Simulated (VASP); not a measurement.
Input of a VASP 6.6.1 run:

File INCAR:

```
SYSTEM = TbW
ALGO = Normal
EDIFF = 1E-6
ENCUT = 500
GGA = PE
GGA_COMPAT = .False.
ISIF = 2
ISMEAR = 0
LASPH = .True.
LCHARG = .False.
LMAXMIX = 6
LREAL = .False.
LWAVE = .False.
NBANDS = 18
NELM = 200
PREC = Accurate
SIGMA = 0.2
```

The input KPOINTS:

```
k-points
0
Gamma
  6 6 4
  0 0 0
```

File POSCAR:

```
TbW
1.0
    1.4930248276     -2.5101263002      0.0000000000
    1.4930248276      2.5101263002      0.0000000000
    0.0000000000      0.0000000000      5.8051554434
Tb W
1 1
Direct
    0.0000000000      0.0000000000      0.3883596336
    0.0000000000      0.0000000000      0.8883654764
```

Potentials or basis: VASP PAW PBE potentials, release 64 (Tb_3, W_sv), 4f in core.

Command:

```console
$ cat potpaw_PBE.64/Tb_3/POTCAR potpaw_PBE.64/W_sv/POTCAR > POTCAR
$ mpirun -np 1 vasp_std > vasp.out
```

Problem. Predict the band gap on the k mesh.

Solution. Zero (an odd number of electrons rules out a gap without spin polarisation).

Problem. Estimate the pressure.

Solution. 0.5 GPa.

Stress tensor (GPa, compression positive):
```
0.99 0.00 0.00
0.00 0.17 0.00
0.00 0.00 0.40
```

Caveat: the k points lie up to 0.41 Å⁻¹ apart, too coarse for converged energies and pressures of a metal; spin-orbit coupling is left out, which moves the levels of the heavy elements; the 4f electrons are frozen in the core, so they carry no moment and show no levels. Spin polarisation is off, so any magnetic state and its effect on volume and gap are missing.

Run time: the PBE single point behind this (2 atoms in its input) took 57 s (wall time) on one MPI rank of Intel Xeon 8259CL. The host was shared with other jobs, which can slow a run.
